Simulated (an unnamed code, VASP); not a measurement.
# HfTeS in two plane-wave programs

One calculation is typed for both programs; each brings its own data sets. How far apart do they land? Of the first pair: The structure shown is the start of the unnamed-code relaxation below; VASP solves that cell, so the two are compared at the walk's first step.

Calculated with the unnamed code; plane waves, with VASP 6.6.1 beside it; PBEsol.

**1. Starting point**

The cell holds 3 atoms: 1 Hf, 1 S and 1 Te. Its edges and angles: a = 3.921 Å, b = 3.921 Å, c = 30.000 Å, α = 90.0°, β = 90.0°, γ = 120.0°. Vacuum lies along c.

**2. The unnamed code: relaxation, PBEsol**

The unnamed code runs on its PAW soft_1 files.

The two programs are compared at the cell with which this relaxation starts, whose forces are those of its first step.

Input file input.yaml:

```yaml
crystal:
  lattice:
    - [3.9211174856, 0.0, 0.0]
    - [-1.9605587428, 3.3957873538, 0.0]
    - [0.0, 0.0, 30.0]
  atoms:
    - { symbol: Hf, position: [0.0, 0.0, 0.3391140788] }
    - { symbol: S, position: [0.3333333333, 0.6666666667, 0.3796867813] }
    - { symbol: Te, position: [0.6666666667, 0.3333333333, 0.2778658064] }
  periodic: [true, true, false]
kpoints:
  mp_grid: { grid: [15, 15, 1] }
hamiltonian:
  xc: pbesol
  pseudopotentials: { kind: paw, paw: { folder: soft_1 }, xc_functional: pbe }
scf:
  occupations: { method: methfessel_paxton, width: 0.2 }
output:
  forces: true
  stress: true
  eigenvalues: true
relax:
  adjacent_minimum: "off"
  f_tol: 0.001
  max_steps: 60
```

The run is started by

```sh
$ dft run input.yaml --threads 8 --pin off --max-ram 16384MiB --backend cpu --events-out ev --progress --plain --runs-dir out
```

Numbers of over 12 decimals in the logs are rounded to 6 here.

What it wrote:

```text
Warning: output.stress: scf.convergence.dr2_threshold = 1e-9 eV (the default of a walk held to its f_tol) is looser than the 3e-10 eV advised for a printed stress (1e-10 eV for each atom of the cell: 3). What an SCF threshold leaves in a stress goes as its square root, and in the free energy as the threshold itself, and one threshold admits the most on a small cell: [figures from the program's tests cut] Every solve  [...]
Engine: dft, aarch64-unknown-linux-gnu
Pseudopotentials: kind: paw
Pseudopotential: Hf, paw, valence charge 26, recommended cutoff 420 eV (normal), soft_1/Hf.paw
Pseudopotential: S, paw, valence charge 6, recommended cutoff 420 eV (normal), soft_1/S.paw
Pseudopotential: Te, paw, valence charge 16, recommended cutoff 420 eV (normal), soft_1/Te.paw
Functional definition: PBEsol
  exchange = pbesol_x
  correlation = pbesol_c
Crystal: 3 atoms, lattice volume = 399.458 Å³
Basis set: ecut = 420 eV, 7913 PW (Γ), exchange–correlation on 54×54×432 points (8 copies of the dense FFT grid, shifted against one another)
Bands: 29, of which v1, the nominal top of the filled ones, is band 24 counted from 1 (23 counted from 0)
Symmetry: 6 space group operations
Space group: P3m1 (ITA 156), of the structure as read, at distance tolerance 7.4e-5 Å
k-points: 27 of 225 (time reversal used)
Non-local potential: Hf, projectors of the file, l = 0: 3, l = 1: 2, l = 2: 2, l = 3: 3
Non-local potential: S, projectors of the file, l = 0: 2, l = 1: 2, l = 2: 1
Non-local potential: Te, projectors of the file, l = 0: 2, l = 1: 2, l = 2: 2, l = 3: 1
PAW form: soft (Blöchl's): semilocal exchange-correlation on the pseudo side does not see the compensation charge
PAW frozen core: Hf, regenerated for the run's functional, and the local potential with it (the file was generated under x = pbe(κ = 0.804, μ = 0.219515), c = pbe(β = 0.066725))
PAW frozen core: S, regenerated for the run's functional, and the local potential with it (the file was generated under x = pbe(κ = 0.804, μ = 0.219515), c = pbe(β = 0.066725))
PAW frozen core: Te, regenerated for the run's functional, and the local potential with it (the file was generated under x = pbe(κ = 0.804, μ = 0.219515), c = pbe(β = 0.066725))
PAW one-centre angular grid: Hf, 590 points (default); XC on 64 Gauss nodes
PAW one-centre angular grid: S, 110 points (default); XC on 64 Gauss nodes
PAW one-centre angular grid: Te, 590 points (default); XC on 64 Gauss nodes
Initial density: superposition of atomic densities (neutral atoms: chi_scale 0, normalization atom)
Initial wavefunctions: pseudopotential atomic-orbital guess
Functional: x = pbesol(κ = 0.804, μ = 0.123457), c = pbesol(β = 0.046)
SCF iter   1: F=—  HF=-23389.320351 eV  |F-HF|=—  |Δ(HF+E_count)|=         —  Δρ=1.82e-2  dr2=2.27e0  ethr=3.10e-3  ⟨swp⟩=12.5  Hψ=5116  notcnv=0
preconditioner: auto → Resta (q_TF=auto, 1.917 Å⁻¹)  ε∞=1.8  [insulator: Δε(μ)=0.852 eV  Ē_g=11.232 eV  σ=0.200 eV  W_gap=1.01  n_scr=48 (ndim 8)  ℏωp=10.2 eV  f_vac=0.766  D(μ)=-0.01/eV (n_scr^D=0)  ε∞_Penn≈1.8  vacuum switching on, ρ_ref=9.1e-3 e/Å³]
SCF iter   2: F=—  HF=-23388.770198 eV  |F-HF|=—  |Δ(HF+E_count)|=   5.50e-1  S|Δr|=    0.00e0  Δρ=8.09e-3  dr2=5.25e-1  ethr=3.10e-3  ⟨swp⟩=4.9  Hψ=2027  notcnv=0  defer=11
preconditioner: auto → LDOS  [insulator: Δε(μ)=0.160 eV  Ē_g=11.589 eV  σ=0.200 eV  W_gap=0.62  n_scr=48 (ndim 8)  ℏωp=10.2 eV  f_vac=0.770  D(μ)=0.37/eV (n_scr^D=2)  ε∞_Penn≈1.8  β→1.0]
SCF iter   3: F=—  HF=-23388.850755 eV  |F-HF|=—  |Δ(HF+E_count)|=   8.06e-2  S|Δr|=    0.00e0  Δρ=5.92e-3  dr2=1.21e0  ethr=1.09e-3  ⟨swp⟩=5.2  Hψ=2226  notcnv=0  defer=11
SCF iter   4: F=—  HF=-23388.696543 eV  |F-HF|=—  |Δ(HF+E_count)|=   1.54e-1  S|Δr|=    0.00e0  Δρ=2.35e-3  dr2=1.77e-1  ethr=1.09e-3  ⟨swp⟩=4.5  Hψ=1791  notcnv=0  defer=6
SCF iter   5: F=—  HF=-23388.680635 eV  |F-HF|=—  |Δ(HF+E_count)|=   1.59e-2  S|Δr|=    0.00e0  Δρ=1.02e-3  dr2=3.70e-3  ethr=3.68e-4  ⟨swp⟩=2.6  Hψ=1102  notcnv=0  defer=6
[...]
relax step   1: F+E_penalty+E_count = -23388.68022688 eV  Δ(F+E_penalty+E_count) = +0.000e0 eV  max|allowed force component| = 1.634e-1 eV/Å  Δτ_max = 0.0000 Å  (10 SCF iters, dr2 threshold 1.00e-7 eV, accepted)
[...]
relax step   2: F+E_penalty+E_count = -23388.67669835 eV  Δ(F+E_penalty+E_count) = +3.529e-3 eV  max|allowed force component| = 2.964e-1 eV/Å  Δτ_max = 0.0444 Å  (6 SCF iters, dr2 threshold 1.67e-6 eV, rejected (line search))
[...]
relax step   3: F+E_penalty+E_count = -23388.68311853 eV  Δ(F+E_penalty+E_count) = -2.892e-3 eV  max|allowed force component| = 6.267e-3 eV/Å  Δτ_max = 0.0187 Å  (7 SCF iters, dr2 threshold 1.00e-7 eV, accepted)
[...]
relax step   4: F+E_penalty+E_count = -23388.68312001 eV  Δ(F+E_penalty+E_count) = -1.474e-6 eV  max|allowed force component| = 1.671e-3 eV/Å  Δτ_max = 0.0002 Å  (5 SCF iters, dr2 threshold 2.46e-9 eV, accepted)
[...]
relax step   5: F+E_penalty+E_count = -23388.68312011 eV  Δ(F+E_penalty+E_count) = -1.054e-7 eV  max|allowed force component| = 7.806e-6 eV/Å  Δτ_max = 0.0001 Å  (5 SCF iters, accepted)
SCF converged after 5 iterations
Stability not checked: this state was not tested for a lower state beside it, because cold or Methfessel-Paxton smearing, or corrected tetrahedra, fill the levels in a way that the test cannot read (fill_not_monotonic; see scf.lower_state_search)
Free energy (F): -23388.683120 eV
Harris-Foulkes:  -23388.683120 eV  (|F-HF|=6.88e-10)
Internal energy: -23388.687752 eV  (E = F + TS)
E sigma→0 (E₀):  -23388.684278 eV
Entropy (-TS):   0.004631 eV (1.544 meV/atom)
Fermi energy:    -4.664392 eV
Step filling:    the computed levels leave a gap of 0.3468 eV = 1.7 smearing widths at the electron count; against every level under it full and every level over it empty, smearing changes F+E_penalty+E_count by +1.826 meV and its σ→0 estimate by +0.668 meV
--- Per-component energies (eV) ---
  E_band       = -1182.200565
  E_kinetic    = 681.633744
  E_local      = -105934.410139  (includes V_loc(G=0)·N_el)
  E_nonlocal   = 170.433277
  E_hartree    = 52402.440302
  E_xc         = -471.959363
  E_vxc        = -436.261596  (∫ρ·V_xc dr)
  E_paw        = -12762.801230  (= ΣΔE_a)
  E_vpaw       = -468.476651  (= ΣTr[D̂ρ^β])
  E_aug_tail   = 0.000176  (compensation charges beyond the density's cutoff)
  E_ewald      = 42524.287665
  E_core_change = 1.687817  (= ΣΔE_core)
  E_smearing   = 0.004631  (= −TS)
  E_closure    = 0.000000  (closes the sum)
  Σ components = -23388.683120   (vs F -23388.683120, Δ=0.00e0)
--- Forces (eV/Å), atoms counted from 1 ---
  atom   1  Hf    -0.00000000    -0.00000000    -0.00001023
  atom   2  S      0.00000000    -0.00000000     0.00000301
  atom   3  Te    -0.00000000     0.00000000    -0.00000005
  max |Σ_I F_I| component: 7.26e-6 eV/Å
--- 2D stress c σ (N/m, compression-positive) ---
       -3.081563       0.000000       0.000000
        0.000000      -3.081563       0.000000
        0.000000       0.000000       0.000000
  P = ½ c Tr σ = -3.0816 N/m
--- Band table (eV; the first three rows and the last of 27) ---
  k-point 0: bands = [... 20 lower, -8.7862, -6.5980, -4.9120, -4.9120, -4.1999, -4.1999, -3.2885, -1.6542, ... 1 higher]
  k-point 1: bands = [... 20 lower, -8.7672, -6.5151, -5.3862, -5.1359, -4.1123, -3.9593, -3.1146, -1.5612, ... 1 higher]
  k-point 2: bands = [... 20 lower, -8.7158, -6.4298, -6.1190, -5.4921, -4.1488, -3.5653, -2.8540, -1.5646, ... 1 higher]
  k-point 26: bands = [... 20 lower, -8.9063, -7.6020, -7.4340, -7.1738, -3.6669, -3.2978, -2.5788, -1.3450, ... 1 higher]
--- Relaxed structure (5 steps of the walk, 4 accepted, 0 SCFs on fresh bases) ---
  F+E_penalty+E_count = -23388.68312011 eV   max|allowed force component| = 7.806e-6 eV/Å
  cell:  # Å, volume = 399.4584 Å³
    - [3.921117, 0.0, 0.0]
    - [-1.960559, 3.395787, 0.0]
    - [0.0, 0.0, 30.0]
  atoms:
    - { symbol: Hf, position: [0, 0, 0.339179] }
    - { symbol: S, position: [0.333333, 0.666667, 0.379054] }
    - { symbol: Te, position: [0.666667, 0.333333, 0.278434] }
```

It took 22 s on 8 threads of Arm Neoverse V1, shared host; peak memory 1.1 GiB.

The column dr2 measures how far the density is from self-consistency, as an energy; F and HF (Harris–Foulkes) agree once it is small.

**3. VASP: single point, PBEsol, start cell, pair 1**

The same cell, functional, mesh and smearing now go to VASP, with its own data sets.

Lines of VASP's logs that name or quote its potential files are left out.

Input file INCAR:

```
SYSTEM = HfTeS
PREC = Accurate
ENCUT = 400
EDIFF = 1E-06
NELM = 120
ISMEAR = 1
SIGMA = 0.2
LREAL = .FALSE.
ALGO = Normal
GGA = PS
NBANDS = 17
LASPH = .TRUE.
LORBIT = 11
LWAVE = .FALSE.
LCHARG = .FALSE.
ISIF = 2
LDIPOL = .TRUE.
IDIPOL = 3
DIPOL = 0.5 0.5 0.332
LVHAR = .TRUE.
GGA_COMPAT = .FALSE.
EFERMI = MIDGAP
NELMDL = -8
KPAR = 2
```

Input file POSCAR:

```
HfTeS
1.0
    3.9211174856      0.0000000000      0.0000000000
   -1.9605587428      3.3957873538      0.0000000000
    0.0000000000      0.0000000000     30.0000000000
Hf S Te
1 1 1
Direct
    0.0000000000      0.0000000000      0.3391140667
    0.3333333333      0.6666666667      0.3796867667
    0.6666666667      0.3333333333      0.2778658000
```

Input file KPOINTS:

```
Automatic mesh
0
Gamma
15 15 1
0 0 0
```

The projector-augmented-wave data sets are Hf_pv, S and Te (PBE family, release 64).

The run is started by

```sh
$ mpirun -np 2 vasp_std
```

What it wrote:

```text
[banner, memory and clock lines left out]
running    2 mpi-ranks, on    1 nodes
 distrk:  each k-point on    1 cores,    2 groups
 distr:  one band on    1 cores,    1 groups

 POSCAR found type information on POSCAR HfS Te
 POSCAR found :  3 types and       3 ions
|                                                                             |
|               ----> ADVICE to this user running VASP <----                  |
|                                                                             |
|     You enforced a specific xc type in the INCAR file but a different       |
|     [... a line on the potential file left out ...]
|     I HOPE YOU KNOW WHAT YOU ARE DOING!                                     |
|                                                                             |

 LDA part: xc-table for (Slater+PW92), standard interpolation
 POSCAR, INCAR and KPOINTS ok, starting setup
 FFT: planning ... GRIDC
 FFT: planning ... GRID_SOFT
 FFT: planning ... GRID
 WAVECAR not read
 entering main loop
       N       E                     dE             d eps       ncg     rms          rms(c)
DAV:   1     0.941210971729E+02    0.94121E+02   -0.78498E+03  1142   0.723E+02
DAV:   2    -0.108243018583E+02   -0.10495E+03   -0.10224E+03  1247   0.148E+02
DAV:   3    -0.230709104620E+02   -0.12247E+02   -0.12197E+02  1317   0.509E+01
DAV:   4    -0.233352767673E+02   -0.26437E+00   -0.26396E+00  1418   0.897E+00
DAV:   5    -0.233374252826E+02   -0.21485E-02   -0.32007E-02  1387   0.887E-01
DAV:   6    -0.233374853798E+02   -0.60097E-04   -0.60091E-04  1459   0.109E-01
DAV:   7    -0.233374861478E+02   -0.76807E-06   -0.76792E-06  1395   0.109E-02
DAV:   8    -0.233374861585E+02   -0.10715E-07   -0.10792E-07  1083   0.143E-03    0.422E+01
DAV:   9    -0.219142872749E+02    0.14232E+01   -0.46528E+00  1046   0.936E+00    0.311E+01
DAV:  10    -0.218833326426E+02    0.30955E-01   -0.17802E+00  1212   0.719E+00    0.856E+00
DAV:  11    -0.218039849781E+02    0.79348E-01   -0.37700E-01  1187   0.340E+00    0.160E+00
DAV:  12    -0.218019698406E+02    0.20151E-02   -0.55526E-02  1201   0.122E+00    0.353E-01
DAV:  13    -0.218016841908E+02    0.28565E-03   -0.42560E-03  1233   0.368E-01    0.214E-01
DAV:  14    -0.218015555254E+02    0.12867E-03   -0.45599E-04  1279   0.123E-01    0.112E-01
[...]
DAV:  20    -0.218019887762E+02   -0.43083E-04   -0.16512E-06  1056   0.503E-03    0.320E-03
DAV:  21    -0.218020217912E+02   -0.33015E-04   -0.86304E-07  1037   0.378E-03    0.281E-03
DAV:  22    -0.218020442400E+02   -0.22449E-04   -0.82433E-07   990   0.270E-03    0.286E-03
DAV:  23    -0.218020547516E+02   -0.10512E-04   -0.28067E-07  1041   0.160E-03    0.222E-03
DAV:  24    -0.218020579269E+02   -0.31752E-05   -0.31906E-08   952   0.640E-04    0.693E-04
DAV:  25    -0.218020624883E+02   -0.45614E-05   -0.99510E-08   959   0.775E-04    0.381E-04
DAV:  26    -0.218020656337E+02   -0.31454E-05   -0.67588E-08   887   0.611E-04    0.504E-04
DAV:  27    -0.218020663465E+02   -0.71278E-06   -0.60766E-09   809   0.242E-04
   1 F= -.21802066E+02 E0= -.21803530E+02  d E =0.439205E-02
```

From OUTCAR (step 3):

```text
ion  position               nearest neighbor table
   1  0.000  0.000  0.339-   2 2.57   2 2.57   2 2.57   3 2.92   3 2.92   3 2.92
   2  0.333  0.667  0.380-   1 2.57   1 2.57   1 2.57
   3  0.667  0.333  0.278-   1 2.92   1 2.92   1 2.92

  LATTYP: Found a hexagonal cell.
 ALAT       =     3.9211174856
 C/A-ratio  =     7.6508801662

 Subroutine GETGRP returns: Found  6 space group operations
 (whereof  6 operations were pure point group operations)

The static configuration has the point symmetry C_3v.

 Found     27 irreducible k-points:

   k-points           NKPTS =     27   k-points in BZ     NKDIM =     27   number of bands    NBANDS=     17

   dimension x,y,z NGX =    28 NGY =   28 NGZ =  196
   dimension x,y,z NGXF=    56 NGYF=   56 NGZF=  392

   ENCUT  =  400.0 eV  29.40 Ry    5.42 a.u.   6.39  6.39 48.92*2*pi/ulx,y,z

   NELECT =      22.0000    total number of electrons

 k-points in reciprocal lattice and weights: Automatic mesh
   0.00000000  0.00000000  0.00000000       0.004
   0.06666667  0.00000000  0.00000000       0.027
   0.13333333  0.00000000  0.00000000       0.027
   0.20000000  0.00000000  0.00000000       0.027
   0.26666667  0.00000000  0.00000000       0.027
   0.33333333  0.00000000  0.00000000       0.027
   0.40000000  0.00000000  0.00000000       0.027
   0.46666667  0.00000000  0.00000000       0.027
   0.06666667  0.06666667  0.00000000       0.027
[...]
0.33333333  0.26666667  0.00000000       0.053
   0.33333333  0.33333333  0.00000000       0.009

 dipolmoment           0.000000      0.000000     -0.007835 electrons x Angstroem

 average (electrostatic) potential at core
       1 -46.3548       2 -94.7398       3 -96.5605

 E-fermi :  -2.7466

 k-point     1 :       0.0000    0.0000    0.0000
  band No.  band energies     occupation
    ...
      7      -6.7607      2.00000
      8      -6.7607      2.00000
      9      -4.6664      2.00000
     10      -2.9559      2.05859
     11      -2.9559      2.05859
     12      -2.2401     -0.00200
     13      -2.2401     -0.00200
     14      -1.3816     -0.00000
     15       0.2830     -0.00000
     16       1.4661      0.00000
    ...

 k-point     2 :       0.0667    0.0000    0.0000
  band No.  band energies     occupation
    ...
      7      -6.8394      2.00000
      8      -6.7429      2.00000
      9      -4.5837      2.00000
     10      -3.4275      2.00002
     11      -3.1750      2.00984
     12      -2.1569     -0.00025
     13      -2.0041     -0.00000
     14      -1.2082     -0.00000
     15       0.3787     -0.00000
     16       1.1614     -0.00000
    ...

 k-point     3 :       0.1333    0.0000    0.0000
  band No.  band energies     occupation
    ...
      7      -7.0024      2.00000
      8      -6.6950      2.00000
      9      -4.4961      2.00000
     10      -4.1613      2.00000
     11      -3.5252      2.00000
     12      -2.2000     -0.00077
     13      -1.6152     -0.00000
     14      -0.9486     -0.00000
     15       0.3679     -0.00000
     16       1.1941     -0.00000
    ...

  Total       -3.0129908     -3.0129908     -0.5838406     -0.0000000      0.0000000      0.0000000
  in kB      -12.0847257    -12.0847257     -2.3417110     -0.0000000      0.0000000      0.0000000
  external PRESSURE =      -8.8370541 kB  Pullay stress =       0.0000000 kB

  energy-cutoff  :      400.00
  volume of cell :      399.46
      direct lattice vectors                 reciprocal lattice vectors
     3.921117486  0.000000000  0.000000000     0.255029339  0.147241257  0.000000000
    -1.960558743  3.395787354  0.000000000     0.000000000  0.294482515  0.000000000
     0.000000000  0.000000000 30.000000000     0.000000000  0.000000000  0.033333333

 POSITION                                       TOTAL-FORCE (eV/Angst)
 -----------------------------------------------------------------------------------
      0.00000      0.00000     10.17342         0.000000      0.000000      0.026093
     -0.00000      2.26386     11.39060         0.000000     -0.000000     -0.199979
      1.96056      1.13193      8.33597        -0.000000      0.000000      0.173886
 -----------------------------------------------------------------------------------
    total drift:                               -0.000000      0.000000      0.000063

  FREE ENERGIE OF THE ION-ELECTRON SYSTEM (eV)
  ---------------------------------------------------
  free  energy   TOTEN  =       -21.8020663465 eV

  energy  without entropy=      -21.8064583977  energy(sigma->0) =      -21.80353036

 vacuum level on the upper side and lower side of the slab         1.905         2.012

 total charge
# of ion       s       p       d       tot
------------------------------------------
    1        0.302   6.418   1.418   8.137
    2        1.328   2.401   0.000   3.729
    3        1.376   2.034   0.029   3.438
--------------------------------------------------
tot          3.006  10.853   1.447  15.305

[... 3 further parts left out ...]
```

The gap is under twice the smearing width, so the edge states are partly filled and the run can't tell a small gap from a semimetal. Methfessel-Paxton smearing is not meant for a cell with a gap.

**4. Side by side**

Known differences besides the potentials themselves: the unnamed code cuts the interaction across the vacuum, VASP repeats the sheet with a dipole correction (LDIPOL); the data sets hold 48 valence electrons in the unnamed code (on its PAW soft_1 files) and 22 in VASP; the cutoff is 420 eV in the unnamed code and 400 eV in VASP; the unnamed code makes its cores anew for this functional, VASP keeps those of its PBE data sets. Total energies have different zeros and are not compared.

Forces (eV/Å; atoms numbered as in POSCAR):

```
atom       unnamed x, y, z          VASP x, y, z
 Hf1   0.000, 0.000, 0.008   0.000, 0.000, 0.026
  S2  0.000, 0.000, -0.163  0.000, 0.000, -0.200
 Te3   0.000, 0.000, 0.156   0.000, 0.000, 0.174
```

The forces differ by 15 meV/Å r.m.s., which is 16.8 % of the r.m.s. force of 0.089 eV/Å (both taken over all components). Where the cell holds vacuum, a pressure given here is an average over it and none of the material.

**5. Other set-ups**

Further runs change the set-up of one program: the unnamed code's method, potentials or start, or VASP's data sets, cutoff or form of LDA. The table gives that difference for each run.

```
                                                                 run  r.m.s. force difference (meV/Å)
                                                            as above                               15
VASP with the data sets Hf_sv, S and Te_sv_GW and a cutoff of 520 eV                               15
```

**6. The unnamed code: relaxation, PBEsol**

This run makes the geometry at which the two programs are then compared.

The structure compared here is the end of the unnamed-code relaxation.

This is the run of step 2 again, met here at its other cell.

[end of part 1 of 2]

[Lines on the potential files, build, host, timing and source positions are cut from VASP's logs without a mark.]

[Logs are printed without paths, hosts, clocks, repeated set-up lines and the standing remarks that a program may print on its own settings, such as how far it seeks lower states.]

[Hosts, paths, dates, database ids (printed as entryN), source tags and the programs' standing remarks are cut or masked in the printed files.]

[VASP runs that did not converge can be left out without a line of their own.]
